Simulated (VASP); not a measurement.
Method: r2SCAN+rVV10, VASP's PBE PAW potentials (set 64) (plane waves; VASP).

VASP ran on this input.

### KPOINTS
```
Automatic mesh
0
Gamma
6 6 1
0 0 0
```

**POSCAR**
```
PtTe2 monolayer
1
    3.9769312887     0.0000000000    -0.0000000000
   -1.9884656444     3.4441231746     0.0000000000
    0.0000000000     0.0000000000    19.1528643605
Te Pt
2 1
Direct
  0.6666670000   0.3333330000   0.4281878954
  0.3333330000   0.6666670000   0.5718121046
  1.0000000000   0.0000000000   0.5000000000
```

### INCAR
```
SYSTEM = PtTe2 monolayer
PREC = Accurate
ENCUT = 400
EDIFF = 1E-6
NELM = 100
ALGO = Normal
LREAL = .FALSE.
LASPH = .TRUE.
ISMEAR = 0
SIGMA = 0.05
METAGGA = R2SCAN
LUSE_VDW = .TRUE.
BPARAM = 11.95
CPARAM = 0.0093
LMIXTAU = .TRUE.
LMAXMIX = 6
LWAVE = .FALSE.
LCHARG = .FALSE.
IBRION = 2
ISIF = 4
NSW = 60
EDIFFG = -0.02
```

POTCAR, in this order: Te Pt (PBE.64 set). Program: vasp_std.

The run wrote:

File OUTCAR:
```
 ion  position               nearest neighbor table
   1  0.667  0.333  0.428-   3 2.68   3 2.68   3 2.68   2 3.58   2 3.58   2 3.58
   2  0.333  0.667  0.572-   3 2.68   3 2.68   3 2.68   1 3.58   1 3.58   1 3.58
   3  0.000  0.000  0.500-   1 2.68   2 2.68   2 2.68   1 2.68   1 2.68   2 2.68
  LATTYP: Found a hexagonal cell.
 ALAT       =     3.9769312887
 C/A-ratio  =     4.8159907653
 Subroutine PRICEL returns:
 Original cell was already a primitive cell.
 Subroutine GETGRP returns: Found 12 space group operations
The static configuration has the point symmetry D_3d.
The dynamic configuration has the point symmetry D_3d.
 Subroutine INISYM returns: Found 12 space group operations
 Subroutine IBZKPT returns following result:
 Found      7 irreducible k-points:

 Following reciprocal coordinates:
            Coordinates               Weight
  0.000000  0.000000  0.000000      1.000000
  0.166667 -0.000000  0.000000      6.000000
  0.333333  0.000000  0.000000      6.000000
  0.500000  0.000000  0.000000      3.000000
  0.166667  0.166667  0.000000      6.000000
  0.333333  0.166667  0.000000     12.000000
  0.333333  0.333333  0.000000      2.000000
   k-points           NKPTS =      7   k-points in BZ     NKDIM =      7   number of bands    NBANDS=     15
   number of dos      NEDOS =    301   number of ions     NIONS =      3
   total plane-waves  NPLWV =  98784
   dimension x,y,z NGX =    28 NGY =   28 NGZ =  126
   dimension x,y,z NGXF=    56 NGYF=   56 NGZF=  252
   ions per type =               2   1
   PREC   = accura    normal or accurate (medium, high low for compatibility)
   ISTART =      0    job   : 0-new  1-cont  2-samecut
   ICHARG =      2    charge: 1-file 2-atom 10-const
   ISPIN  =      1    spin polarized calculation?
   LNONCOLLINEAR =      F non collinear calculations
   LSORBIT =      F    spin-orbit coupling
   INIWAV =      1    electr: 0-lowe 1-rand  2-diag
   ENCUT  =  400.0 eV  29.40 Ry    5.42 a.u.   6.49  6.49 31.23*2*pi/ulx,y,z
   NELM   =    100;   NELMIN=  2; NELMDL= -5     # of ELM steps
...
```

OSZICAR:
```
...
DAV:  10    -0.103544258194E+03    0.40720E+00   -0.20376E-02   273   0.149E+00    0.286E-01
DAV:  11    -0.103463249980E+03    0.81008E-01   -0.35558E-03   238   0.621E-01    0.158E-01
DAV:  12    -0.102958362387E+03    0.50489E+00   -0.50351E-02   224   0.208E+00    0.114E-01
DAV:  13    -0.102933580061E+03    0.24782E-01   -0.14703E-03   294   0.375E-01    0.929E-02
DAV:  14    -0.102926372221E+03    0.72078E-02   -0.76673E-05   281   0.871E-02    0.857E-02
DAV:  15    -0.102865816326E+03    0.60556E-01   -0.55138E-03   217   0.720E-01    0.142E-01
DAV:  16    -0.102868864951E+03   -0.30486E-02   -0.65229E-05   252   0.663E-02    0.132E-01
DAV:  17    -0.102852337518E+03    0.16527E-01   -0.40891E-03   252   0.606E-01    0.803E-02
DAV:  18    -0.102797686422E+03    0.54651E-01   -0.90485E-02   210   0.243E+00    0.186E-01
DAV:  19    -0.102785248330E+03    0.12438E-01   -0.18436E-02   217   0.133E+00    0.231E-01
DAV:  20    -0.102782049734E+03    0.31986E-02   -0.33198E-03   238   0.596E-01    0.245E-01
DAV:  21    -0.102778554570E+03    0.34952E-02   -0.55546E-04   259   0.206E-01    0.220E-01
DAV:  22    -0.102770061679E+03    0.84929E-02   -0.14929E-02   210   0.957E-01    0.210E-01
DAV:  23    -0.102770111945E+03   -0.50266E-04   -0.14344E-03   238   0.358E-01    0.275E-01
DAV:  24    -0.102772919370E+03   -0.28074E-02   -0.13305E-02   210   0.981E-01    0.299E-01
DAV:  25    -0.102775881334E+03   -0.29620E-02   -0.92013E-04   273   0.306E-01    0.315E-01
DAV:  26    -0.102775507329E+03    0.37401E-03   -0.40654E-04   210   0.214E-01    0.334E-01
DAV:  27    -0.102776914894E+03   -0.14076E-02   -0.11005E-04   231   0.111E-01    0.337E-01
DAV:  28    -0.102777673755E+03   -0.75886E-03   -0.42034E-04   231   0.238E-01    0.327E-01
DAV:  29    -0.102775415286E+03    0.22585E-02   -0.16687E-03   210   0.473E-01    0.292E-01
DAV:  30    -0.102775047541E+03    0.36774E-03   -0.98727E-05   245   0.106E-01    0.227E-01
DAV:  31    -0.102774055681E+03    0.99186E-03   -0.73828E-04   210   0.334E-01    0.187E-01
DAV:  32    -0.102772236097E+03    0.18196E-02   -0.80895E-04   210   0.295E-01    0.138E-01
DAV:  33    -0.102774475740E+03   -0.22396E-02   -0.49289E-04   210   0.225E-01    0.126E-01
DAV:  34    -0.102769505653E+03    0.49701E-02   -0.27059E-03   210   0.546E-01    0.107E-01
DAV:  35    -0.102770083682E+03   -0.57803E-03   -0.68857E-05   294   0.717E-02    0.105E-01
DAV:  36    -0.102771846831E+03   -0.17631E-02   -0.11919E-03   210   0.359E-01    0.510E-02
DAV:  37    -0.102769823354E+03    0.20235E-02   -0.37302E-03   210   0.555E-01    0.549E-02
DAV:  38    -0.102770443939E+03   -0.62058E-03   -0.31012E-04   210   0.213E-01    0.599E-02
DAV:  39    -0.102770018172E+03    0.42577E-03   -0.11515E-03   210   0.274E-01    0.450E-02
DAV:  40    -0.102769894876E+03    0.12330E-03   -0.56030E-05   238   0.562E-02    0.375E-02
DAV:  41    -0.102769973457E+03   -0.78581E-04   -0.13852E-05   252   0.296E-02    0.370E-02
DAV:  42    -0.102769179262E+03    0.79420E-03   -0.36557E-04   210   0.151E-01    0.347E-02
DAV:  43    -0.102769677882E+03   -0.49862E-03   -0.88114E-05   210   0.741E-02    0.389E-02
DAV:  44    -0.102769470614E+03    0.20727E-03   -0.27068E-05   217   0.452E-02    0.393E-02
DAV:  45    -0.102769509731E+03   -0.39117E-04   -0.46988E-06   280   0.190E-02    0.349E-02
DAV:  46    -0.102769965512E+03   -0.45578E-03   -0.10563E-04   210   0.797E-02    0.241E-02
DAV:  47    -0.102769771149E+03    0.19436E-03   -0.27295E-05   210   0.410E-02    0.205E-02
DAV:  48    -0.102770008153E+03   -0.23700E-03   -0.45552E-05   224   0.526E-02    0.940E-03
DAV:  49    -0.102770141802E+03   -0.13365E-03   -0.21102E-04   238   0.101E-01    0.476E-03
DAV:  50    -0.102770174050E+03   -0.32248E-04   -0.24349E-05   210   0.422E-02    0.417E-03
DAV:  51    -0.102770169595E+03    0.44547E-05   -0.21697E-06   224   0.129E-02    0.399E-03
DAV:  52    -0.102770007385E+03    0.16221E-03   -0.25619E-04   210   0.127E-01    0.525E-03
DAV:  53    -0.102769989858E+03    0.17527E-04   -0.33585E-06   254   0.181E-02    0.525E-03
DAV:  54    -0.102770061321E+03   -0.71463E-04   -0.44509E-05   210   0.741E-02    0.441E-03
DAV:  55    -0.102770147120E+03   -0.85799E-04   -0.55710E-05   210   0.701E-02    0.418E-03
DAV:  56    -0.102770171054E+03   -0.23935E-04   -0.68598E-06   224   0.263E-02    0.309E-03
DAV:  57    -0.102770166705E+03    0.43492E-05   -0.77938E-07   161   0.106E-02    0.200E-03
DAV:  58    -0.102770171734E+03   -0.50286E-05   -0.16420E-06   154   0.137E-02    0.404E-04
DAV:  59    -0.102770179564E+03   -0.78298E-05   -0.29149E-06   162   0.168E-02    0.475E-04
DAV:  60    -0.102770180915E+03   -0.13511E-05   -0.62831E-07   196   0.995E-03    0.699E-04
DAV:  61    -0.102770180265E+03    0.64914E-06   -0.18297E-06   161   0.117E-02
   1 F= -.10277018E+03 E0= -.10277018E+03  d E =-.102770E+03
       N       E                     dE             d eps       ncg     rms          rms(c)
DAV:   1    -0.102779782102E+03   -0.96012E-02   -0.25104E-01   238   0.351E+00    0.279E-01
DAV:   2    -0.102777027197E+03    0.27549E-02   -0.14097E-02   217   0.907E-01    0.231E-01
DAV:   3    -0.102776643897E+03    0.38330E-03   -0.18347E-03   252   0.369E-01    0.126E-01
DAV:   4    -0.102776134293E+03    0.50960E-03   -0.27618E-03   210   0.420E-01    0.642E-02
DAV:   5    -0.102775747625E+03    0.38667E-03   -0.42815E-04   259   0.154E-01    0.330E-02
DAV:   6    -0.102775901163E+03   -0.15354E-03   -0.79448E-05   238   0.732E-02    0.135E-02
DAV:   7    -0.102776000001E+03   -0.98838E-04   -0.60613E-05   217   0.609E-02    0.844E-03
DAV:   8    -0.102776033200E+03   -0.33199E-04   -0.81452E-05   224   0.904E-02    0.495E-03
DAV:   9    -0.102776205312E+03   -0.17211E-03   -0.12823E-04   210   0.951E-02    0.827E-03
DAV:  10    -0.102776302696E+03   -0.97384E-04   -0.37684E-05   252   0.436E-02    0.266E-03
DAV:  11    -0.102776329751E+03   -0.27056E-04   -0.13635E-05   245   0.295E-02    0.191E-03
DAV:  12    -0.102776366000E+03   -0.36248E-04   -0.19269E-05   266   0.290E-02    0.122E-03
DAV:  13    -0.102776371140E+03   -0.51400E-05   -0.24274E-06   204   0.133E-02    0.885E-04
DAV:  14    -0.102776365321E+03    0.58182E-05   -0.59270E-06   280   0.199E-02    0.665E-04
DAV:  15    -0.102776380663E+03   -0.15341E-04   -0.36815E-06   211   0.180E-02    0.217E-04
DAV:  16    -0.102776382663E+03   -0.20007E-05   -0.12253E-06   182   0.113E-02    0.208E-04
DAV:  17    -0.102776384340E+03   -0.16763E-05   -0.61651E-07   168   0.779E-03    0.174E-04
DAV:  18    -0.102776384726E+03   -0.38658E-06   -0.16644E-07   182   0.452E-03
   2 F= -.10277638E+03 E0= -.10277638E+03  d E =-.620446E-02
       N       E                     dE             d eps       ncg     rms          rms(c)
DAV:   1    -0.102778003512E+03   -0.16192E-02   -0.67838E-02   252   0.182E+00    0.144E-01
DAV:   2    -0.102776556570E+03    0.14469E-02   -0.38484E-03   210   0.486E-01    0.116E-01
DAV:   3    -0.102776916224E+03   -0.35965E-03   -0.60928E-04   231   0.223E-01    0.634E-02
DAV:   4    -0.102777051117E+03   -0.13489E-03   -0.11096E-03   210   0.270E-01    0.313E-02
DAV:   5    -0.102776927354E+03    0.12376E-03   -0.15950E-04   259   0.963E-02    0.155E-02
DAV:   6    -0.102776957351E+03   -0.29997E-04   -0.25677E-05   252   0.409E-02    0.774E-03
DAV:   7    -0.102777011554E+03   -0.54203E-04   -0.31532E-05   224   0.440E-02    0.443E-03
DAV:   8    -0.102777008580E+03    0.29742E-05   -0.29864E-05   210   0.524E-02    0.237E-03
DAV:   9    -0.102777081933E+03   -0.73353E-04   -0.66930E-05   210   0.648E-02    0.446E-03
DAV:  10    -0.102777116758E+03   -0.34825E-04   -0.12841E-05   266   0.246E-02    0.185E-03
DAV:  11    -0.102777126170E+03   -0.94121E-05   -0.60649E-06   217   0.206E-02    0.896E-04
DAV:  12    -0.102777134162E+03   -0.79914E-05   -0.73054E-06   280   0.191E-02    0.483E-04
DAV:  13    -0.102777140653E+03   -0.64915E-05   -0.11525E-06   189   0.109E-02    0.417E-04
DAV:  14    -0.102777143144E+03   -0.24905E-05   -0.12541E-06   224   0.869E-03    0.230E-04
DAV:  15    -0.102777143740E+03   -0.59563E-06   -0.96828E-07   203   0.981E-03
   3 F= -.10277714E+03 E0= -.10277714E+03  d E =-.696347E-02
```

### OUTCAR
```
------------------------ aborting loop because EDIFF is reached ----------------------------------------
  FORCE on cell =-STRESS in cart. coord.  units (eV):
  Direction    XX          YY          ZZ          XY          YZ          ZX
  --------------------------------------------------------------------------------------
  Total        0.0305607      0.0305607     -0.0213854     -0.0000000      0.0000000     -0.0000000
  in kB        0.1866437      0.1866437     -0.1306073     -0.0000000      0.0000000     -0.0000000
  external PRESSURE =       0.0808934 kB  Pullay stress =       0.0000000 kB
  volume of cell :      262.34
      direct lattice vectors                 reciprocal lattice vectors
     3.962934841 -0.000000000 -0.000000000     0.252338239  0.145687565 -0.000000000
    -1.981467421  3.432001892  0.000000000     0.000000000  0.291375131 -0.000000000
     0.000000000  0.000000000 19.288392961     0.000000000  0.000000000  0.051844651
 POSITION                                       TOTAL-FORCE (eV/Angst)
 -----------------------------------------------------------------------------------
      1.98147      1.14400      8.23874         0.000000     -0.000000     -0.004748
     -0.00000      2.28800     11.04965        -0.000000      0.000000      0.004748
     -1.98147      3.43200      9.64420        -0.000000      0.000000      0.000000
 -----------------------------------------------------------------------------------
    total drift:                                0.000000      0.000000      0.000000
  FREE ENERGIE OF THE ION-ELECTRON SYSTEM (eV)
  ---------------------------------------------------
  free  energy   TOTEN  =      -102.7771437395 eV

  energy  without entropy=     -102.7771437395  energy(sigma->0) =     -102.77714374

 reached required accuracy - stopping structural energy minimisation
```
(Selected blocks of OUTCAR.)

### CONTCAR
```
PtTe2 monolayer
   1.00000000000000
     3.9629348413800551   -0.0000000000004092   -0.0000000000000000
    -1.9814674207402059    3.4320018919232886    0.0000000000000000
     0.0000000000000002    0.0000000000000000   19.2883929607848721
  Te              Pt
     2     1
Direct
     0.6666669999999968    0.3333330000000032    0.4271346587903441
     0.3333330000000032    0.6666669999999968    0.5728653412096559
     0.0000000000000000    1.0000000000000000    0.5000000000000000
```

### OUTCAR
```
 val. band max:       -1.2839933508   @ k =   0.0000   0.0000   0.0000

 cond. band min:      -0.1886874219   @ k =   0.3333   0.1667   0.0000


 Fermi energy:        -1.0568446300

 k-point     1 :       0.0000    0.0000    0.0000
  band No.  band energies     occupation
      1     -14.7800      2.00000
      2     -12.6650      2.00000
      3      -6.7902      2.00000
      4      -6.6976      2.00000
      5      -6.6976      2.00000
      6      -4.9336      2.00000
      7      -4.9336      2.00000
      8      -3.4238      2.00000
      9      -2.0829      2.00000
     10      -1.2840      2.00000
     11      -1.2840      2.00000
     12       1.2477      0.00000
     13       1.2477      0.00000
     14       3.0485      0.00000
     15       3.2253      0.00000

 k-point     2 :       0.1667   -0.0000    0.0000
  band No.  band energies     occupation
      1     -14.4581      2.00000
      2     -12.6478      2.00000
      3      -6.7726      2.00000
      4      -6.5513      2.00000
      5      -6.5144      2.00000
      6      -5.2380      2.00000
      7      -5.0504      2.00000
      8      -3.9119      2.00000
      9      -2.1233      2.00000
     10      -1.7047      2.00000
     11      -1.6038      2.00000
     12      -0.1644      0.00000
     13       0.9210      0.00000
     14       3.6076      0.00000
     15       3.6993      0.00000

 k-point     3 :       0.3333    0.0000    0.0000
  band No.  band energies     occupation
      1     -13.6342      2.00000
      2     -12.6497      2.00000
      3      -7.0728      2.00000
      4      -6.3367      2.00000
      5      -6.2779      2.00000
      6      -5.6977      2.00000
      7      -4.9800      2.00000
      8      -4.3683      2.00000
      9      -3.4021      2.00000
     10      -2.6387      2.00000
     11      -2.4029      2.00000
     12       0.0288      0.00000
     13       0.8563      0.00000
     14       2.4021      0.00000
     15       4.4198      0.00000
...
```

The cell holds a wide vacuum, so values per volume refer to the whole cell. Unless said otherwise, spin-orbit coupling is left out, though it shifts the bands of the heavy elements here.

The cell is a sheet with vacuum, built from a generated structure.
